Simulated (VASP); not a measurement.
Method: PBEsol GGA, VASP's PBE PAW potentials (set 64) (plane waves; VASP 6.6.1).

VASP input:

### KPOINTS
```
Automatic
0
Gamma
19 19 10
0 0 0
```

**POSCAR**
```
Be
1
    1.1132935585    -1.9282808424    -0.0000000000
    1.1132935585     1.9282808424     0.0000000000
    0.0000000000     0.0000000000     3.5232899242
Be
2
Direct
  0.3333330000   0.6666670000   0.2500000000
  0.6666670000   0.3333330000   0.7500000000
```

INCAR:
```
SYSTEM = Be
PREC = Accurate
ENCUT = 500
EDIFF = 1E-6
NELM = 100
ALGO = Normal
LREAL = .FALSE.
LASPH = .TRUE.
ISMEAR = 1
SIGMA = 0.1
GGA = PS
LWAVE = .FALSE.
LCHARG = .FALSE.
IBRION = 2
ISIF = 3
NSW = 40
EDIFFG = -0.02
PSTRESS = 50
```

POTCAR, in this order: Be (PBE.64 set). Program: vasp_std.

Problem. Predict the energy per atom (σ→0) and band gap (on the k-mesh).

Solution. 
- energy per atom (σ→0): -3.996 eV/atom
- band gap (on the k-mesh): none (metal, semimetal or under 0.01 eV)

File OSZICAR:
```
...
DAV:   3    -0.802726821062E+01   -0.26303E-01   -0.26154E-01  3750   0.432E+00
DAV:   4    -0.802729122592E+01   -0.23015E-04   -0.23015E-04  4368   0.127E-01
DAV:   5    -0.802729124965E+01   -0.23723E-07   -0.24183E-07  3666   0.169E-03    0.129E+00
DAV:   6    -0.800203894097E+01    0.25252E-01   -0.30726E-03  3240   0.836E-01    0.787E-01
DAV:   7    -0.799175879252E+01    0.10280E-01   -0.41242E-03  3198   0.851E-01    0.160E-02
DAV:   8    -0.799175566562E+01    0.31269E-05   -0.13606E-05  4506   0.370E-02    0.692E-03
DAV:   9    -0.799175636014E+01   -0.69452E-06   -0.50790E-07  3072   0.668E-03
   1 F= -.75196740E+01 E0= -.75196930E+01  d E =-.751967E+01
```

The solid is Be in the hcp structure. It was relaxed first under an external pressure of 5 GPa. F and E0 in the last line of OSZICAR include the pV term of this pressure; the energy per atom doesn't.
